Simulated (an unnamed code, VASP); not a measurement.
# H6PbCI3N (CH3NH3PbI3): VASP beside the unnamed code

Aim: how closely do two programs agree when they are given the same cell, functional and k mesh? The cell is generated by rule, not measured, and may not be a known phase. The cell is taken from a series of runs on this material, whose earlier steps may have relaxed, scaled, displaced or heated it; both programs get it as it stands.

Main program and level: unnamed code; plane waves, with VASP 6.6.1 beside it; HSE06.

The structure was built from a prototype and need not be the compound's stable phase.

### 1. The starting structure

The cell holds 12 atoms: 1 C, 1 N, 6 H, 1 Pb and 3 I. Cell: a = 6.201 Å, b = 6.271 Å, c = 6.109 Å, α = 90.1°, β = 89.9°, γ = 89.6°.

As a file:

```cif
data_structure
_symmetry_space_group_name_H-M 'P 1'
_symmetry_Int_Tables_number 1
_cell_length_a 6.2012
_cell_length_b 6.2710
_cell_length_c 6.1090
_cell_angle_alpha 90.053
_cell_angle_beta 89.940
_cell_angle_gamma 89.605
_cell_volume 237.56
loop_
_atom_site_label
_atom_site_type_symbol
_atom_site_fract_x
_atom_site_fract_y
_atom_site_fract_z
_atom_site_occupancy
C1 C 0.91121 0.95767 0.99970 1
N2 N 0.12635 0.05795 0.00027 1
H3 H 0.93240 0.78361 0.99837 1
H4 H 0.21622 0.01515 0.86178 1
H5 H 0.82341 0.00907 0.85251 1
H6 H 0.11895 0.22377 0.00125 1
H7 H 0.82335 0.00725 0.14777 1
H8 H 0.21601 0.01389 0.13819 1
Pb9 Pb 0.48848 0.48611 0.49993 1
I10 I 0.42224 0.54296 0.99997 1
I11 I 0.43835 0.98405 0.50015 1
I12 I 0.97355 0.41777 0.49982 1
```

### 2. VASP: single point, HSE06

A single point takes one fixed geometry, so differences don't come from the geometry; what else differs is listed under the comparison.

Lines of VASP's logs that name or quote its potential files are left out.

The run reads the wave functions of an earlier VASP run, which isn't shown here.

File INCAR:

```
SYSTEM = H6PbCI3N
PREC = Accurate
ENCUT = 520
EDIFF = 1E-06
NELM = 100
ISMEAR = 0
SIGMA = 0.01
LREAL = .FALSE.
ALGO = Normal
LHFCALC = .TRUE.
AEXX = 0.25
GGA = PE
HFSCREEN = 0.208
LASPH = .TRUE.
NBANDS = 37
PRECFOCK = Fast
LORBIT = 11
LWAVE = .FALSE.
LCHARG = .FALSE.
NCORE = 8
ISIF = 2
```

File POSCAR:

```
H6PbCI3N
1.0
    6.2011612532      0.0214916833      0.0032272617
    0.0214916833      6.2709941061     -0.0028709233
    0.0032272617     -0.0028709233      6.1090437724
C N H Pb I
1 1 6 1 3
Direct
    0.9112110935      0.9576718953      0.9996988103
    0.1263467170      0.0579547956      0.0002658709
    0.9323985377      0.7836061710      0.9983685453
    0.2162203099      0.0151495710      0.8617758637
    0.8234094930      0.0090650962      0.8525145161
    0.1189509930      0.2237687831      0.0012519658
    0.8233506839      0.0072511031      0.1477688963
    0.2160093061      0.0138886177      0.1381943464
    0.4884799531      0.4861077303      0.4999309968
    0.4222418864      0.5429610874      0.9999733036
    0.4383537462      0.9840480721      0.5001482389
    0.9735530817      0.4177691413      0.4998244199
```

File KPOINTS:

```
Automatic mesh
0
Gamma
2 2 2
0 0 0
```

Potentials, in the order of the species: C, N, H, Pb_d and I (PBE family, release 64).

Launch:

```
mpirun -np 8 vasp_std
```

Numbers of over 12 decimals in the logs are rounded to 6 here.

What it wrote:

```text
[banner, memory and clock lines left out]
running    8 mpi-ranks, on    1 nodes
 distrk:  each k-point on    8 cores,    1 groups
 distr:  one band on    8 cores,    1 groups

 POSCAR found type information on POSCAR C N H PbI
 POSCAR found :  5 types and      12 ions
|                                                                             |
|           W    W    AA    RRRRR   N    N  II  N    N   GGGG   !!!           |
|           W    W   A  A   R    R  NN   N  II  NN   N  G    G  !!!           |
|           W    W  A    A  R    R  N N  N  II  N N  N  G       !!!           |
|           W WW W  AAAAAA  RRRRR   N  N N  II  N  N N  G  GGG   !            |
|           WW  WW  A    A  R   R   N   NN  II  N   NN  G    G                |
|           W    W  A    A  R    R  N    N  II  N    N   GGGG   !!!           |
|                                                                             |
|     For optimal performance we recommend to set                             |
|       NCORE = 2 up to number-of-cores-per-socket                            |
|     NCORE specifies how many cores store one orbital (NPAR=cpu/NCORE).      |
|     This setting can greatly improve the performance of VASP for DFT.       |
|     The default, NCORE=1 might be grossly inefficient on modern             |
|     multi-core architectures or massively parallel machines. Do your        |
|     Unfortunately you need to use the default for GW and RPA                |
|     calculations (for HF NCORE is supported but not extensively tested      |
|     yet).                                                                   |
|                                                                             |

 LDA part: xc-table for (Slater+PW92), standard interpolation
 found WAVECAR, reading the header
 POSCAR, INCAR and KPOINTS ok, starting setup
 FFT: planning ... GRIDC
 FFT: planning ... GRID_SOFT
 FFT: planning ... GRID
 reading WAVECAR
 the WAVECAR file was read successfully
 initial charge from wavefunction
 entering main loop
       N       E                     dE             d eps       ncg     rms          rms(c)
DAV:   1    -0.592274452483E+02   -0.59227E+02   -0.13292E+00   685   0.761E+00    0.608E+00
DAV:   2    -0.592392518184E+02   -0.11807E-01   -0.69269E-02   776   0.128E+00    0.383E+00
DAV:   3    -0.592361187636E+02    0.31331E-02   -0.48806E-03   856   0.426E-01    0.226E+00
DAV:   4    -0.592350547138E+02    0.10640E-02   -0.78368E-04   720   0.173E-01    0.133E+00
DAV:   5    -0.592347410402E+02    0.31367E-03   -0.24541E-04   771   0.910E-02    0.787E-01
DAV:   6    -0.592346446340E+02    0.96406E-04   -0.55559E-05   808   0.459E-02    0.458E-01
DAV:   7    -0.592346154769E+02    0.29157E-04   -0.18444E-05   800   0.248E-02    0.264E-01
DAV:   8    -0.592346078513E+02    0.76256E-05   -0.62322E-06   840   0.141E-02    0.150E-01
DAV:   9    -0.592346064996E+02    0.13517E-05   -0.19546E-06   672   0.777E-03    0.863E-02
DAV:  10    -0.592346067236E+02   -0.22397E-06   -0.70881E-07   448   0.528E-03
   1 F= -.59234607E+02 E0= -.59234607E+02  d E =-.107287E-18
```

Parts of OUTCAR (step 2):

```text
ion  position               nearest neighbor table
   1  0.911  0.958  1.000-   3 1.10   7 1.10   5 1.10   2 1.48
   2  0.126  0.058  0.000-   6 1.04   8 1.05   4 1.05   1 1.48
   3  0.932  0.784  0.998-   1 1.10
   4  0.216  0.015  0.862-   2 1.05
   5  0.823  0.009  0.853-   1 1.10
   6  0.119  0.224  0.001-   2 1.04
   7  0.823  0.007  0.148-   1 1.10
   8  0.216  0.014  0.138-   2 1.05
   9  0.488  0.486  0.500-  12 3.04  10 3.10  10 3.10  11 3.14  11 3.17  12 3.22
  10  0.422  0.543  1.000-   9 3.10   9 3.10
  11  0.438  0.984  0.500-   9 3.14   9 3.17
  12  0.974  0.418  0.500-   9 3.04   9 3.22

  LATTYP: Found a triclinic cell.
 ALAT       =     8.7094569734
 B/A-ratio  =     0.7014266582
 C/A-ratio  =     1.0160997705
 COS(alpha) =     0.0000775718
 COS(beta)  =     0.5024542538
 COS(gamma) =     0.7021721794

 Subroutine GETGRP returns: Found  1 space group operations
 (whereof  1 operations were pure point group operations)

The static configuration has the point symmetry C_1 .

 Found      8 irreducible k-points:

   k-points           NKPTS =      8   k-points in BZ     NKDIM =      8   number of bands    NBANDS=     37

   dimension x,y,z NGX =    48 NGY =   48 NGZ =   48
   dimension x,y,z NGXF=    96 NGYF=   96 NGZF=   96

   ENCUT  =  520.0 eV  38.22 Ry    6.18 a.u.  11.53 11.66 11.36*2*pi/ulx,y,z

   NELECT =      50.0000    total number of electrons

 k-points in reciprocal lattice and weights: Automatic mesh
   0.00000000  0.00000000  0.00000000       0.125
   0.50000000 -0.00000000  0.00000000       0.125
  -0.00000000  0.50000000  0.00000000       0.125
   0.50000000  0.50000000 -0.00000000       0.125
  -0.00000000  0.00000000  0.50000000       0.125
   0.50000000 -0.00000000  0.50000000       0.125
   0.00000000  0.50000000  0.50000000       0.125
   0.50000000  0.50000000  0.50000000       0.125

  exchange ACFDT corr.  =         0.00000000  see jH, gK, PRB 81, 115126

 average (electrostatic) potential at core
       1 -49.3081       2 -64.5413       3 -31.5362       4 -34.1807       5 -31.5525
       6 -34.2770       7 -31.5527       8 -34.1835       9 -89.6021      10 -89.4764
      11 -89.5510      12 -89.2537

 E-fermi :   1.5577

 k-point     1 :       0.0000    0.0000    0.0000
  band No.  band energies     occupation
    ...
     21      -0.2823      2.00000
     22      -0.0860      2.00000
     23      -0.0185      2.00000
     24       0.1457      2.00000
     25       0.2432      2.00000
     26       5.8744      0.00000
     27       6.6061      0.00000
     28       6.6111      0.00000
     29       7.0421      0.00000
     30       7.4666      0.00000
    ...

 k-point     2 :       0.5000   -0.0000    0.0000
  band No.  band energies     occupation
    ...
     21      -0.1832      2.00000
     22      -0.1340      2.00000
     23      -0.0985      2.00000
     24       0.1462      2.00000
     25       0.7838      2.00000
     26       4.6131      0.00000
     27       6.3214      0.00000
     28       6.6014      0.00000
     29       7.3130      0.00000
     30       7.4021      0.00000
    ...

 k-point     3 :      -0.0000    0.5000    0.0000
  band No.  band energies     occupation
    ...
     21      -0.6559      2.00000
     22      -0.3083      2.00000
     23       0.0538      2.00000
     24       0.1555      2.00000
     25       0.7103      2.00000
     26       4.3592      0.00000
     27       6.5887      0.00000
     28       6.9302      0.00000
     29       7.4327      0.00000
     30       7.7707      0.00000
    ...

  Total        3.5419301      3.1717361      2.5430660      0.2012494      0.0024724     -0.0044387
  in kB       23.8876422     21.3909632     17.1510585      1.3572748      0.0166746     -0.0299356
  external PRESSURE =      20.8098880 kB  Pullay stress =       0.0000000 kB

  energy-cutoff  :      520.00
  volume of cell :      237.56
      direct lattice vectors                 reciprocal lattice vectors
     6.201161253  0.021491683  0.003227262     0.161262079 -0.000552710 -0.000085451
     0.021491683  6.270994106 -0.002870923    -0.000552710  0.159466279  0.000075233
     0.003227262 -0.002870923  6.109043772    -0.000085451  0.000075233  0.163691820

 POSITION                                       TOTAL-FORCE (eV/Angst)
 -----------------------------------------------------------------------------------
      5.67438      6.02227      6.10740        -0.276908     -0.133682     -0.001059
      0.78474      0.36615      0.00187         0.509237      0.250713      0.002323
      5.80202      4.93116      6.09984        -0.031776      0.377961      0.003208
      1.34392      0.09718      5.26528        -0.327997      0.139836      0.476671
      5.10904      0.07210      5.21068         0.203446     -0.105873      0.307884
      0.74245      1.40581      0.00739        -0.015649     -0.603165     -0.002736
      5.10636      0.06274      0.90536         0.202251     -0.101389     -0.308922
      1.34025      0.09134      0.84489        -0.328646      0.145732     -0.476696
      3.04120      3.05744      3.05428         0.395723      0.064586      0.000382
      2.63329      3.41111      6.10868        -0.211617      0.208149     -0.001793
      2.74107      6.17894      3.05402        -0.164984      0.010159      0.000198
      6.04775      2.63932      3.05539         0.046922     -0.253027      0.000540
 -----------------------------------------------------------------------------------
    total drift:                               -0.001375     -0.002096      0.000036

  FREE ENERGIE OF THE ION-ELECTRON SYSTEM (eV)
  ---------------------------------------------------
  free  energy   TOTEN  =       -59.2346067236 eV

  energy  without entropy=      -59.2346067236  energy(sigma->0) =      -59.23460672

 total charge
# of ion       s       p       d       tot
------------------------------------------
    1        0.844   1.762   0.000   2.607
    2        1.226   2.791   0.000   4.017
    3        0.638   0.047   0.000   0.685
    4        0.596   0.081   0.000   0.677
    5        0.638   0.047   0.000   0.685
    6        0.603   0.081   0.000   0.684
    7        0.638   0.047   0.000   0.685
    8        0.596   0.081   0.000   0.677
    9        1.554   0.435   9.857  11.846
   10        1.501   2.922   0.008   4.431
   11        1.502   2.923   0.008   4.433
   12        1.502   2.912   0.007   4.421
--------------------------------------------------
tot         11.836  14.130   9.880  35.846

[... 3 further parts left out ...]
```

The gap is read on the k-mesh alone, so it is an upper bound where the band edges lie off the mesh. The k-mesh is coarse for exact exchange; levels may shift by about 0.1 eV on a finer one.

[end of part 1 of 2]

[Lines on the potential files, build, host, timing and source positions are cut from VASP's logs without a mark.]

[Logs are printed without paths, hosts, clocks, repeated set-up lines and the standing remarks that a program may print on its own settings, such as how far it seeks lower states.]

[Hosts, paths, dates, database ids (printed as entryN), source tags and the programs' standing remarks are cut or masked in the printed files.]

[VASP runs that did not converge can be left out without a line of their own.]
